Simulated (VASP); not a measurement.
# AlCl2 under several levels and settings, part 4 of 4

How do the results for AlCl2 move with the method? The cell is generated by rule, not measured, and may not be a known phase.

VASP 6.6.1, plane waves and PAW; the level of theory is named at each step.

Still holding for the runs below: The k-mesh is coarse for a metal.

So far, pressure (GPa): step 2 (rough relaxation of the start cell, PBE) -0.0816; step 3 (second relaxation, PBE) 0.00841; step 4 (reference run, PBE) -0.0169; step 5 (total and projected DOS (PBEsol + D4, atoms displaced), PBEsol with D4) -0.269; step 6 (total energy, forces and stress (SCAN + D4, through ASE), SCAN with D4) -1.15.

### 7. Relaxing cell and atoms (r2SCAN + rVV10, through ASE)

This step: r2SCAN with rVV10, spin-polarised from a ferromagnetic start; plane waves and PAW (Al, Cl); invented cell (VASP 6.6.1).

System of this step: AlCl2. It takes space group I4/mmm (No. 139, tetragonal). Conventional cell: a = 5.669 Å, b = 5.669 Å, c = 7.643 Å, α = 90.00°, β = 90.00°, γ = 90.00°. Al has 2 Cl at 2.19 Å nearest. Nearest to Cl lie 1 Al at 2.19 Å. Farther neighbours and most contacts between anions are not listed.

Properties are meant for the cell that this level of theory prefers, so cell and atoms are relaxed first (ISIF = 3) until forces and stress are small; EDIFFG sets the threshold. r2SCAN adds the kinetic-energy density, costs more than a GGA and is run with LASPH. LUSE_VDW switches on a nonlocal correlation term for dispersion.

Input file run.py:

```python
import numpy as np
from ase.calculators.vasp import Vasp
from ase.io import read

atoms = read('AlCl2.cif')

calc = Vasp(
    xc='r2scan',
    pp='PBE',
    prec='Accurate',
    encut=400,
    ediff=1e-06,
    nelm=100,
    ismear=0,
    sigma=0.05,
    lreal=False,
    algo='Normal',
    luse_vdw=True,
    bparam=11.95,
    cparam=0.0093,
    lasph=True,
    nbands=16,
    ispin=2,
    lorbit=11,
    lwave=False,
    lcharg=False,
    ibrion=2,
    nsw=60,
    isif=3,
    ediffg=-0.01,
    pp_version='64',
    setups={'Al': '', 'Cl': ''},
    kpts=(5, 5, 5),
    gamma=True,
    txt='vasp.out',
    custom={'IVDW_NL': '2'},
    magmom=[0.5, 0.0, 0.0],
)
atoms.calc = calc

print("energy (eV):", round(atoms.get_potential_energy(), 6))
print("Fermi level (eV):", round(calc.get_fermi_level(), 4))
print("forces (eV/A):")
print(np.round(atoms.get_forces(), 4))
print("stress (GPa, Voigt, tension positive):", np.round(atoms.get_stress() * 160.21766, 3))
print("magnetic moment (muB):", round(atoms.get_magnetic_moment(), 3))
print("cell (A, degrees):", np.round(atoms.cell.cellpar(), 4))
print("volume (A^3):", round(atoms.get_volume(), 4))
print("positions:")
print(np.round(atoms.get_scaled_positions(), 5))
```

Input file AlCl2.cif:

```cif
data_AlCl2
_cell_length_a 5.53841478
_cell_length_b 5.53841478
_cell_length_c 5.53841478
_cell_angle_alpha 118.42878749
_cell_angle_beta 118.42878749
_cell_angle_gamma 92.74366947
_space_group_name_H-M_alt 'P1'
_space_group_name_Hall 'P 1'
_space_group_IT_number 1
loop_
_space_group_symop_operation_xyz
'x,y,z'
loop_
_atom_site_label
_atom_site_type_symbol
_atom_site_symmetry_multiplicity
_atom_site_Wyckoff_symbol
_atom_site_fract_x
_atom_site_fract_y
_atom_site_fract_z
_atom_site_occupancy
Al1 Al 1 a 0.5000000000 0.5000000000 0.0000000000 1
Cl1 Cl 1 a 0.7865735095 0.7865735095 0.0000000000 1
Cl2 Cl 1 a 0.2134264905 0.2134264905 0.0000000000 1
```

Potentials, in the order of the species: Al and Cl (PBE family, release 64).

Command:

```console
$ export ASE_VASP_COMMAND="mpirun -np 1 vasp_std"
$ python run.py
```

What it wrote:

```text
energy (eV): -20.015473
Fermi level (eV): 1.226
forces (eV/A):
[[ 0.     -0.      0.    ]
 [ 0.0015  0.0015 -0.    ]
 [-0.0015 -0.0015  0.    ]]
stress (GPa, Voigt, tension positive): [-0.003 -0.003  0.003  0.     0.    -0.006]
magnetic moment (muB): 0.984
cell (A, degrees): [  5.3201   5.3201   5.3201 121.3428 121.3428  87.6895]
volume (A^3): 104.2212
positions:
[[0.5     0.5     0.     ]
 [0.78314 0.78314 0.     ]
 [0.21686 0.21686 1.     ]]
```

It took 35 min on 1 MPI rank of AMD EPYC 9R14 (Zen 4), shared host; peak memory 0.42 GiB.

The INCAR that ASE wrote:

```
ENCUT = 400.000000
SIGMA = 0.050000
BPARAM = 11.950000
CPARAM = 0.009300
EDIFF = 1.00e-06
EDIFFG = -1.00e-02
ALGO = Normal
METAGGA = R2SCAN
PREC = Accurate
IBRION = 2
ISIF = 3
ISMEAR = 0
ISPIN = 2
LORBIT = 11
NBANDS = 16
NELM = 100
NSW = 60
MAGMOM = 1*0.5000 2*0.0000
LASPH = .TRUE.
LCHARG = .FALSE.
LUSE_VDW = .TRUE.
LWAVE = .FALSE.
LREAL = .FALSE.
IVDW_NL = 2  # <Custom ASE key>
```

The KPOINTS that ASE wrote:

```
KPOINTS created by Atomic Simulation Environment
0
Gamma
5 5 5
0 0 0
```

vasp.out:

```text
[banner, memory and clock lines left out]
running    1 mpi-ranks, on    1 nodes
 distrk:  each k-point on    1 cores,    1 groups
 distr:  one band on    1 cores,    1 groups

 POSCAR found type information on POSCAR AlCl
 POSCAR found :  2 types and       3 ions
|                                                                             |
|               ----> ADVICE to this user running VASP <----                  |
|                                                                             |
|     You have switched on vdW-DFT.                                           |
|     This routine was written and supplied by Jiri Klimes. We recommend      |
|     that you carefully read and cite the following publications:            |
|       J. Klimes, D.R. Bowler, A. Michelides                                 |
|          J. Phys.: Cond Matt. 22 022201 (2010)                              |
|       J. Klimes, D.R. Bowler, A. Michelides                                 |
|          Phys. Rev. B. 83, 195131 (2011)                                    |
|     and references therein.                                                 |
|                                                                             |

 [... a notice as in an earlier step ...]

 LDA part: xc-table for (None), standard interpolation
 POSCAR, INCAR and KPOINTS ok, starting setup
 FFT: planning ... GRIDC
 FFT: planning ... GRID_SOFT
 FFT: planning ... GRID
 WAVECAR not read
 entering main loop
       N       E                     dE             d eps       ncg     rms          rms(c)
Total rVV10 correction in eV:      0.5926623    19.6721728
DAV:   1     0.675410890070E+02    0.67541E+02   -0.53784E+03  1152   0.665E+02
DAV:   2    -0.163027082750E+02   -0.83844E+02   -0.76604E+02  1560   0.143E+02
DAV:   3    -0.245937384425E+02   -0.82910E+01   -0.82320E+01  1464   0.517E+01
DAV:   4    -0.246925504426E+02   -0.98812E-01   -0.98785E-01  1664   0.679E+00
DAV:   5    -0.246944681541E+02   -0.19177E-02   -0.19176E-02  1552   0.961E-01    0.976E+00
Total rVV10 correction in eV:      0.6012853    19.6721726
DAV:   6    -0.199371142919E+02    0.47574E+01   -0.12750E+00  1424   0.721E+00    0.613E+00
Total rVV10 correction in eV:      0.6115442    19.6721726
DAV:   7    -0.199387039993E+02   -0.15897E-02   -0.53619E-01  1528   0.372E+00    0.237E+00
Total rVV10 correction in eV:      0.6147241    19.6721726
DAV:   8    -0.199523904523E+02   -0.13686E-01   -0.34021E-02  1520   0.123E+00    0.147E+00
Total rVV10 correction in eV:      0.6180411    19.6721726
DAV:   9    -0.199561121355E+02   -0.37217E-02   -0.70406E-03  1512   0.570E-01    0.389E-01
Total rVV10 correction in eV:      0.6210524    19.6721726
DAV:  10    -0.199573937086E+02   -0.12816E-02   -0.36729E-03  1296   0.376E-01    0.153E-01
Total rVV10 correction in eV:      0.6216299    19.6721726
DAV:  11    -0.199577934423E+02   -0.39973E-03   -0.29590E-04  1664   0.123E-01    0.739E-02
Total rVV10 correction in eV:      0.6222191    19.6721726
DAV:  12    -0.199579565376E+02   -0.16310E-03   -0.10773E-04  1480   0.721E-02    0.273E-02
Total rVV10 correction in eV:      0.6228528    19.6721726
DAV:  13    -0.199580531977E+02   -0.96660E-04   -0.79041E-05  1432   0.580E-02    0.183E-02
Total rVV10 correction in eV:      0.6229969    19.6721726
DAV:  14    -0.199580667568E+02   -0.13559E-04   -0.63753E-06  1680   0.159E-02    0.779E-03
Total rVV10 correction in eV:      0.6230983    19.6721726
DAV:  15    -0.199580699548E+02   -0.31980E-05   -0.20502E-06  1472   0.859E-03    0.384E-03
Total rVV10 correction in eV:      0.6231427    19.6721726
DAV:  16    -0.199580680834E+02    0.18714E-05   -0.42216E-07  1336   0.435E-03    0.135E-03
Total rVV10 correction in eV:      0.6231600    19.6721726
DAV:  17    -0.199580686939E+02   -0.61053E-06   -0.10688E-07  1224   0.229E-03
Total rVV10 correction in eV:      0.6231709    19.6721726
Total rVV10 correction in eV:      0.6231664    19.6721726
   1 F= -.19958069E+02 E0= -.19957809E+02  d E =-.199581E+02  mag=     0.9897
 curvature:   0.00 expect dE= 0.000E+00 dE for cont linesearch  0.000E+00
 trial: gam= 0.00000 g(F)=  0.135E-01 g(S)=  0.204E-01 ort = 0.000E+00 (trialstep = 0.100E+01)
 search vector abs. value=  0.340E-01
 bond charge predicted
       N       E                     dE             d eps       ncg     rms          rms(c)
Total rVV10 correction in eV:      0.6243682    19.6721726
DAV:   1    -0.200421712311E+02   -0.84103E-01   -0.26334E+00  1376   0.965E+00    0.220E+00
Total rVV10 correction in eV:      0.6202856    19.6721730
DAV:   2    -0.199705388411E+02    0.71632E-01   -0.21715E-01  1472   0.304E+00    0.827E-01
Total rVV10 correction in eV:      0.6185080    19.6721730
DAV:   3    -0.199654052896E+02    0.51336E-02   -0.28237E-02  1392   0.938E-01    0.638E-01
Total rVV10 correction in eV:      0.6180661    19.6721730
DAV:   4    -0.199652761897E+02    0.12910E-03   -0.62115E-04  1528   0.183E-01    0.272E-01
Total rVV10 correction in eV:      0.6174317    19.6721730
DAV:   5    -0.199651318966E+02    0.14429E-03   -0.31045E-04  1392   0.120E-01    0.116E-01
Total rVV10 correction in eV:      0.6168825    19.6721730
DAV:   6    -0.199651442363E+02   -0.12340E-04   -0.15017E-04  1472   0.862E-02    0.374E-02
Total rVV10 correction in eV:      0.6167321    19.6721730
DAV:   7    -0.199651626554E+02   -0.18419E-04   -0.12895E-05  1520   0.268E-02    0.190E-02
Total rVV10 correction in eV:      0.6166154    19.6721730
DAV:   8    -0.199651667607E+02   -0.41053E-05   -0.31350E-06  1456   0.128E-02    0.752E-03
Total rVV10 correction in eV:      0.6165729    19.6721730
DAV:   9    -0.199651659236E+02    0.83707E-06   -0.39781E-07  1280   0.443E-03
Total rVV10 correction in eV:      0.6165191    19.6721730
Total rVV10 correction in eV:      0.6165397    19.6721730
   2 F= -.19965166E+02 E0= -.19964864E+02  d E =-.709723E-02  mag=     0.9842
[... from here on, the cycles between the ionic steps are left out ...]
   3 F= -.19969113E+02 E0= -.19968812E+02  d E =-.110447E-01  mag=     0.9849
   4 F= -.19979821E+02 E0= -.19979520E+02  d E =-.107076E-01  mag=     0.9843
   5 F= -.20002727E+02 E0= -.20002426E+02  d E =-.336139E-01  mag=     0.9840
   6 F= -.19996872E+02 E0= -.19996645E+02  d E =-.277591E-01  mag=     0.9839
   7 F= -.20009522E+02 E0= -.20009215E+02  d E =-.404084E-01  mag=     0.9840
   8 F= -.20006314E+02 E0= -.20006008E+02  d E =0.320810E-02  mag=     0.9840
   9 F= -.20010409E+02 E0= -.20010103E+02  d E =-.887466E-03  mag=     0.9840
  10 F= -.20012119E+02 E0= -.20011814E+02  d E =-.171026E-02  mag=     0.9840
  11 F= -.20015358E+02 E0= -.20015055E+02  d E =-.494896E-02  mag=     0.9840
  12 F= -.20015746E+02 E0= -.20015444E+02  d E =-.533682E-02  mag=     0.9840
  13 F= -.20015747E+02 E0= -.20015445E+02  d E =-.533747E-02  mag=     0.9840
  14 F= -.20014828E+02 E0= -.20014527E+02  d E =0.918828E-03  mag=     0.9840
 trial-energy change:    0.000919  1 .order    0.000886   -0.000397    0.002168
 step:   0.4451(harm=  0.4747)  dis= 0.00065  next Energy=   -20.015775 (dE=-0.287E-04)
 bond charge predicted
       N       E                     dE             d eps       ncg     rms          rms(c)
Total rVV10 correction in eV:      0.5771312    19.6721722
DAV:   1    -0.200160430464E+02   -0.12157E-02   -0.15674E-01  1296   0.224E+00    0.319E-01
Total rVV10 correction in eV:      0.5774073    19.6721722
DAV:   2    -0.200161834590E+02   -0.14041E-03   -0.72241E-03  1528   0.625E-01    0.130E-01
Total rVV10 correction in eV:      0.5775730    19.6721722
DAV:   3    -0.200158557740E+02    0.32768E-03   -0.29416E-04  1576   0.117E-01    0.961E-02
Total rVV10 correction in eV:      0.5776905    19.6721722
DAV:   4    -0.200157878079E+02    0.67966E-04   -0.17595E-04  1600   0.765E-02    0.460E-02
Total rVV10 correction in eV:      0.5777661    19.6721722
DAV:   5    -0.200157789089E+02    0.88990E-05   -0.29565E-05  1656   0.326E-02    0.173E-02
Total rVV10 correction in eV:      0.5778097    19.6721722
DAV:   6    -0.200157749187E+02    0.39902E-05   -0.68494E-06  1424   0.175E-02    0.151E-02
Total rVV10 correction in eV:      0.5778269    19.6721722
DAV:   7    -0.200157747986E+02    0.12006E-06   -0.12519E-06  1016   0.776E-03
Total rVV10 correction in eV:      0.5778442    19.6721722
Total rVV10 correction in eV:      0.5778392    19.6721722
  15 F= -.20015775E+02 E0= -.20015473E+02  d E =-.280983E-04  mag=     0.9840
 curvature:  -0.48 expect dE=-0.564E-06 dE for cont linesearch -0.484E-06
 trial: gam=-0.07557 g(F)=  0.437E-06 g(S)=  0.742E-06 ort = 0.163E-04 (trialstep = 0.254E+01)
 search vector abs. value=  0.213E-06
 reached required accuracy - stopping structural energy minimisation
```

Parts of OUTCAR (step 7):

```text
   k-points           NKPTS =     18   k-points in BZ     NKDIM =     18   number of bands    NBANDS=     16

   NELECT =      17.0000    total number of electrons

 E-fermi :   1.2260

 spin component 1
 k-point     1 :       0.0000    0.0000    0.0000
  band No.  band energies     occupation
    ...
      5      -3.2182      1.00000
      6      -3.2182      1.00000
      7      -2.4253      1.00000
      8      -2.4252      1.00000
      9      -0.5467      1.00000
     10       2.5609      0.00000
     11       2.5609      0.00000
     12       6.5229      0.00000
     13       7.3327      0.00000
     14       7.6801      0.00000
    ...

 k-point     2 :       0.2000   -0.0000   -0.0000
  band No.  band energies     occupation
    ...
      5      -3.2131      1.00000
      6      -3.1834      1.00000
      7      -2.6328      1.00000
      8      -2.5458      1.00000
      9       0.0510      1.00000
     10       2.5318      0.00000
     11       2.8185      0.00000
     12       6.8397      0.00000
     13       7.2198      0.00000
     14       8.0166      0.00000
    ...

  Total        0.0017412      0.0021353     -0.0021777      0.0041113     -0.0000000     -0.0000000
  in kB        0.0267679      0.0328255     -0.0334777      0.0632018     -0.0000000     -0.0000000
  external PRESSURE =       0.0087052 kB  Pullay stress =       0.0000000 kB

 POSITION                                       TOTAL-FORCE (eV/Angst)
 -----------------------------------------------------------------------------------
      2.64741      2.77732     -0.00000         0.000000     -0.000000      0.000000
      4.14658      4.35006     -0.00000         0.001469      0.001541     -0.000000
     -1.49917     -1.57274      3.68527        -0.001469     -0.001541      0.000000
 -----------------------------------------------------------------------------------
    total drift:                               -0.000000     -0.000000      0.000000

  FREE ENERGIE OF THE ION-ELECTRON SYSTEM (eV)
  ---------------------------------------------------
  free  energy   TOTEN  =       -20.0157747986 eV

  energy  without entropy=      -20.0151708286  energy(sigma->0) =      -20.01547281

 magnetization (x)
# of ion       s       p       d       tot
------------------------------------------
    1        0.183   0.007   0.000   0.190
    2        0.016   0.123   0.000   0.138
    3        0.016   0.123   0.000   0.138
--------------------------------------------------
tot          0.214   0.252   0.000   0.467

[... 5 parts as in an earlier step ...]

[... 17 further parts left out ...]
```

Relaxation path:

| step | energy less that of the first step (eV) | largest force (eV/Å) | pressure (GPa) | volume (Å³) |
| --- | --- | --- | --- | --- |
| 1 | 0.0000 | 0.3743 | -0.81 | 122.83 |
| 2 | -0.0071 | 0.1529 | 0.33 | 119.19 |
| 3 | -0.0110 | 0.0530 | -0.11 | 120.51 |
| 4 | -0.0218 | 0.0222 | -0.12 | 118.81 |
| 5 | -0.0447 | 0.0675 | -0.09 | 113.73 |
| 6 | -0.0388 | 0.1965 | 0.32 | 103.66 |
| 7 | -0.0515 | 0.1321 | 0.03 | 109.79 |
| 8 | -0.0482 | 0.1520 | -0.65 | 110.02 |
| 9 | -0.0523 | 0.0394 | -0.19 | 109.87 |
| 10 | -0.0541 | 0.0353 | -0.16 | 108.79 |
| 11 | -0.0573 | 0.0231 | -0.03 | 105.59 |
| 12 | -0.0577 | 0.0160 | 0.05 | 104.02 |
| 13 | -0.0577 | 0.0159 | 0.04 | 104.24 |
| 14 | -0.0568 | 0.0908 | -0.23 | 104.09 |
| 15 | -0.0577 | 0.0021 | 0.00 | 104.22 |

```csv
"conventional cell, symmetrised",before,after,change
a (Å),5.669,5.212,-8.1 %
b (Å),5.669,5.212,-8.1 %
c (Å),7.643,7.674,+0.4 %
volume (Å³/atom),40.94,34.74,-15.1 %
```

The atoms that moved most (Å, as changes of fractional coordinates times the final cell):

```csv
atom,dx,dy,dz,length
Cl2,-0.018,-0.019,0.000,0.026
Cl3,0.018,0.019,0.000,0.026
```

The relaxed structure:

```cif
data_structure
_symmetry_space_group_name_H-M 'P 1'
_symmetry_Int_Tables_number 1
_cell_length_a 5.3201
_cell_length_b 5.3201
_cell_length_c 5.3201
_cell_angle_alpha 121.343
_cell_angle_beta 121.343
_cell_angle_gamma 87.690
_cell_volume 104.22
loop_
_atom_site_label
_atom_site_type_symbol
_atom_site_fract_x
_atom_site_fract_y
_atom_site_fract_z
_atom_site_occupancy
Al1 Al 0.50000 0.50000 0.00000 1
Cl2 Cl 0.78314 0.78314 0.00000 1
Cl3 Cl 0.21686 0.21686 0.00000 1
```

Numbers from this step:

| Property | Result |
| --- | --- |
| electrons | 17 |
| bands | 16 |
| irreducible k-points | 18 |
| free energy (TOTEN) | -20.02 eV |
| energy at zero smearing | -20.02 eV |
| Fermi energy | 1.226 eV |
| pressure | 8.71e-4 GPa |
| moment of the cell, from the last line of the log | 0.984 μB |
| SCF cycles over all ionic steps | 150 |

Spin moment in the PAW sphere by atom:

```csv
atom,spin moment in the PAW sphere (μB)
Al1,0.190
Cl2,0.138
Cl3,0.138
```

It ends with a largest force of 0.002 eV/Å and a pressure of 0.00 GPa.

### 8. Outcome

```
pressure (PBE, 5×5×5 mesh)                                                                                    : -0.0169 GPa
DOS at the Fermi level (PBEsol + D4, 6×6×7 mesh, atoms displaced)                                             : 3.02 states/eV/cell
pressure (SCAN + D4, 4×4×3 mesh)                                                                              : -1.15 GPa (xx, yy, zz: -0.81, -0.81, -1.84)
relaxed volume (r2SCAN + rVV10, 5×5×5 mesh, ferromagnetic start)                                              : 34.74 Å³/atom
relaxed conventional cell a, b, c (r2SCAN + rVV10, 5×5×5 mesh, ferromagnetic start)                           : 5.212, 5.212, 7.674 Å
space group after relaxing, within 0.02 Å (held by the run) (r2SCAN + rVV10, 5×5×5 mesh, ferromagnetic start) : I4/mmm (No. 139)
```

What this shows: Total energies from different functionals or data sets have different zeros and can't be compared. Rough relaxation of the start cell: The cell grew by 50.3 % in volume. From the first step to the last the energy fell by 5.157 eV, and the largest move was 0.36 Å (Cl2 and 1 other atom alike). Second relaxation: The cell grew by 10.6 % in volume. Total and projected DOS (PBEsol + D4, atoms displaced): Distinct peaks of the density of states (total) stand at -6.59, -4.39, -3.47, 2.18 and 6.54 eV; the one at -4.39 eV is strongest. Relaxing cell and atoms (r2SCAN + rVV10, through ASE): The cell shrank by 15.1 % in volume. First to last step the energy falls by 0.058 eV; the largest move, 0.026 Å, is that of Cl2 and 1 other atom alike. Relaxing cell and atoms (r2SCAN + rVV10, through ASE): Of the spin moment in the PAW sphere by atom, the largest in size is 0.190 μB, on Al1. The k-sampling is coarse for a metal, so the Fermi level, moments, pressures and the shape of the cell carry errors. With an odd electron count and no spin the cell is a metal by construction. No search among competing phases was made. All values are for a static lattice at zero temperature.

[Lines on the potential files, build, host, timing and source positions are cut from VASP's logs without a mark.]

[Logs are printed without paths, hosts, clocks, repeated set-up lines and the standing remarks that a program may print on its own settings, such as how far it seeks lower states.]

[Hosts, paths, dates, database ids (printed as entryN), source tags and the programs' standing remarks are cut or masked in the printed files.]

[A measured line is paired with the nearest computed mode of its activity, which favours agreement.]

[In band tables of VASP the shares of atoms and orbitals are scaled to a sum of 1 inside the atoms' spheres.]
